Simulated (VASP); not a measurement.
Level of theory: LDA (Ceperley-Alder, Perdew-Zunger), VASP's LDA PAW potentials (set 64) (plane waves; VASP).

VASP input:

### POSCAR
```
Si2N2O
1
    4.4358540639    -2.7439031108     0.0000000000
    4.4358540639     2.7439031108     0.0000000000
    0.0000000000     0.0000000000     4.8390861009
Si N O
4 4 2
Direct
  0.3276224570   0.0265935263   0.7292501911
  0.6723775430   0.9734064737   0.2292501911
  0.9734064737   0.6723775430   0.7292501911
  0.0265935263   0.3276224570   0.2292501911
  0.3428711010   0.0958464116   0.3847419972
  0.6571288990   0.9041535884   0.8847419972
  0.9041535884   0.6571288990   0.3847419972
  0.0958464116   0.3428711010   0.8847419972
  0.2085581978   0.7914418022   0.7792856233
  0.7914418022   0.2085581978   0.2792856233
```

**INCAR**
```
LORBIT  =  11   ! lm-projected
SIGMA  =  0.05   ! width (eV)
LCHARG  =  .FALSE.
LASPH  =  .TRUE.   ! aspherical one-centre terms
ALGO  =  Normal   ! blocked Davidson
EDIFF  =  1E-7   ! SCF stop (eV)
ENCUT  =  520   ! plane-wave cut-off (eV)
PREC  =  Accurate
NELM  =  100
ICHARG  =  11   ! fixed density
LWAVE  =  .FALSE.
LREAL  =  .FALSE.
SYSTEM  =  Si2N2O
ISMEAR  =  0   ! Gaussian
```

### KPOINTS
```
k-points along high-symmetry lines
8
Line-mode
Reciprocal
  0.000000   0.000000   0.000000 ! GAMMA
  0.500000   0.500000   0.000000 ! Y

  0.500000   0.500000   0.000000 ! Y
  0.654162   0.345838   0.000000 ! F_0

  0.345838  -0.345838   0.000000 ! DELTA_0
  0.000000   0.000000   0.000000 ! GAMMA

  0.000000   0.000000   0.000000 ! GAMMA
  0.000000   0.000000  -0.500000 ! Z

  0.000000   0.000000  -0.500000 ! Z
  0.345838  -0.345838  -0.500000 ! B_0

  0.654162   0.345838  -0.500000 ! G_0
  0.500000   0.500000  -0.500000 ! T

  0.500000   0.500000  -0.500000 ! T
  0.500000   0.500000   0.000000 ! Y

  0.000000   0.000000   0.000000 ! GAMMA
  0.500000   0.000000   0.000000 ! S

  0.500000   0.000000   0.000000 ! S
  0.500000   0.000000  -0.500000 ! R

  0.500000   0.000000  -0.500000 ! R
  0.000000   0.000000  -0.500000 ! Z

  0.000000   0.000000  -0.500000 ! Z
  0.500000   0.500000  -0.500000 ! T
```

POTCAR, in this order: Si N O (LDA.64 set). Program: vasp_std. Read from the step before: CHGCAR.

The run wrote:

File OSZICAR:
```
       N       E                     dE             d eps       ncg     rms          rms(c)
DAV:   1     0.233040450989E+03    0.23304E+03   -0.23873E+04  5280   0.146E+03
DAV:   2    -0.719112314662E+02   -0.30495E+03   -0.29286E+03  7108   0.285E+02
DAV:   3    -0.887995811601E+02   -0.16888E+02   -0.16788E+02  6344   0.749E+01
DAV:   4    -0.891017384583E+02   -0.30216E+00   -0.30133E+00  6732   0.103E+01
DAV:   5    -0.891077110600E+02   -0.59726E-02   -0.59702E-02  6126   0.142E+00
DAV:   6    -0.891079441914E+02   -0.23313E-03   -0.23310E-03  6974   0.242E-01
DAV:   7    -0.891079479941E+02   -0.38027E-05   -0.38026E-05  6198   0.350E-02
DAV:   8    -0.891079481447E+02   -0.15061E-06   -0.15058E-06  6190   0.594E-03
DAV:   9    -0.891079481496E+02   -0.48349E-08   -0.48579E-08  4264   0.117E-03
   1 F= -.89107948E+02 E0= -.89107948E+02  d E =-.747215E-13
```

File OUTCAR:
```
 val. band max:        3.9582173941   @ k =   0.0000   0.0000   0.0000

 cond. band min:       8.9308738550   @ k =   0.0000   0.0000   0.0000



 k-point     1 :       0.0000    0.0000    0.0000
  band No.  band energies     occupation
      1     -15.2723      2.00000
      2     -14.7106      2.00000
      3     -12.1416      2.00000
      4     -10.3996      2.00000
      5     -10.2156      2.00000
      6     -10.1295      2.00000
      7      -5.2680      2.00000
      8      -4.9272      2.00000
      9      -4.4475      2.00000
     10      -2.2940      2.00000
     11      -1.7474      2.00000
     12      -1.6883      2.00000
     13      -1.3311      2.00000
     14      -0.5434      2.00000
     15      -0.2053      2.00000
     16       0.5033      2.00000
     17       0.8210      2.00000
     18       1.6713      2.00000
     19       1.8434      2.00000
     20       2.1957      2.00000
     21       2.2042      2.00000
     22       2.8386      2.00000
     23       3.1092      2.00000
     24       3.9582      2.00000
     25       8.9309      0.00000
     26      10.3077      0.00000
     27      10.3757      0.00000
     28      11.1320      0.00000
     29      11.7060      0.00000
     30      12.2886      0.00000

 k-point     2 :       0.0714    0.0714    0.0000
  band No.  band energies     occupation
      1     -15.2590      2.00000
      2     -14.7113      2.00000
      3     -12.1813      2.00000
      4     -10.3938      2.00000
      5     -10.2242      2.00000
      6     -10.1178      2.00000
      7      -5.2046      2.00000
      8      -4.9811      2.00000
      9      -4.3662      2.00000
     10      -2.3183      2.00000
     11      -1.7334      2.00000
     12      -1.7029      2.00000
     13      -1.3597      2.00000
     14      -0.5740      2.00000
     15      -0.1698      2.00000
     16       0.5431      2.00000
     17       0.8194      2.00000
     18       1.6432      2.00000
     19       1.7736      2.00000
...
```

The density is held fixed in this step, so its total energy and stress have no physical meaning.

The structure comes from a computed database's Si2N2O entry (Cmc2_1), a phase known from measurement. It was relaxed first.
